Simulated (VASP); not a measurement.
A convergence study with VASP on ZrN (rock salt): a few settings are varied, all else stays as given below, so the limit is that of these other settings. The cell's lengths are 1 % over those of the tabulated start and one atom is moved, so it is off equilibrium.

```xyz
2
Lattice="0.0000 2.3129 2.3129 2.3129 0.0000 2.3129 2.3129 2.3129 0.0000" Properties=species:S:1:pos:R:3 pbc="T T T"
Zr     0.0000     0.0000     0.0000
N      2.3735     2.3129     2.3129
```

The numbers are results of PBEsol GGA, VASP's PBE PAW potentials (set 64) (plane waves; VASP 6.6.1), not measurements. The last row used: ADDGRID = .TRUE., 600 eV cut-off, 15×15×15 Γ-centred mesh, first-order Methfessel-Paxton smearing of 0.10 eV, potentials Zr_sv N.

```json
[
 {"setting": "ADDGRID = unset, ENCUT = 300, PREC = Low", "E (eV/atom)": "-10.7460", "pressure (GPa)": "-28.58", "plane waves": "303"},
 {"setting": "ADDGRID = unset, ENCUT = 300, PREC = Normal", "E (eV/atom)": "-10.7458", "pressure (GPa)": "-28.58", "plane waves": "303"},
 {"setting": "ADDGRID = .TRUE., ENCUT = 300, PREC = Normal", "E (eV/atom)": "-10.7458", "pressure (GPa)": "-28.57", "plane waves": "303"},
 {"setting": "ADDGRID = .TRUE., ENCUT = 300, PREC = Accurate", "E (eV/atom)": "-10.7454", "pressure (GPa)": "-28.42", "plane waves": "303"},
 {"setting": "ADDGRID = unset, ENCUT = 400, PREC = Low", "E (eV/atom)": "-10.7506", "pressure (GPa)": "-13.78", "plane waves": "463"},
 {"setting": "ADDGRID = unset, ENCUT = 400, PREC = Normal", "E (eV/atom)": "-10.7504", "pressure (GPa)": "-13.77", "plane waves": "463"},
 {"setting": "ADDGRID = .TRUE., ENCUT = 400, PREC = Normal", "E (eV/atom)": "-10.7504", "pressure (GPa)": "-13.77", "plane waves": "463"},
 {"setting": "ADDGRID = .TRUE., ENCUT = 400, PREC = Accurate", "E (eV/atom)": "-10.7491", "pressure (GPa)": "-13.82", "plane waves": "463"},
 {"setting": "ADDGRID = unset, ENCUT = 500, PREC = Low", "E (eV/atom)": "-10.7477", "pressure (GPa)": "-10.99", "plane waves": "639"},
 {"setting": "ADDGRID = unset, ENCUT = 500, PREC = Normal", "E (eV/atom)": "-10.7475", "pressure (GPa)": "-10.98", "plane waves": "639"},
 {"setting": "ADDGRID = .TRUE., ENCUT = 500, PREC = Normal", "E (eV/atom)": "-10.7475", "pressure (GPa)": "-10.98", "plane waves": "639"},
 {"setting": "ADDGRID = .TRUE., ENCUT = 500, PREC = Accurate", "E (eV/atom)": "-10.7474", "pressure (GPa)": "-10.99", "plane waves": "639"},
 {"setting": "ADDGRID = unset, ENCUT = 600, PREC = Low", "E (eV/atom)": "-10.7486", "pressure (GPa)": "-11.07", "plane waves": "869"},
 {"setting": "ADDGRID = unset, ENCUT = 600, PREC = Normal", "E (eV/atom)": "-10.7483", "pressure (GPa)": "-11.07", "plane waves": "869"},
 {"setting": "ADDGRID = .TRUE., ENCUT = 600, PREC = Normal", "E (eV/atom)": "-10.7483", "pressure (GPa)": "-11.07", "plane waves": "869"},
 {"setting": "ADDGRID = .TRUE., ENCUT = 600, PREC = Accurate", "E (eV/atom)": "-10.7483", "pressure (GPa)": "-11.07", "plane waves": "869"}
]
```

Left out are rungs that failed or repeat a setting and relaxations that didn't move; long series are thinned to 24 rows.

The compound is ZrN in the rock salt structure. The cell was not relaxed at this level, it is distorted from the ideal structure. The electron count is odd and the run is not spin-polarised, which forces a metal.
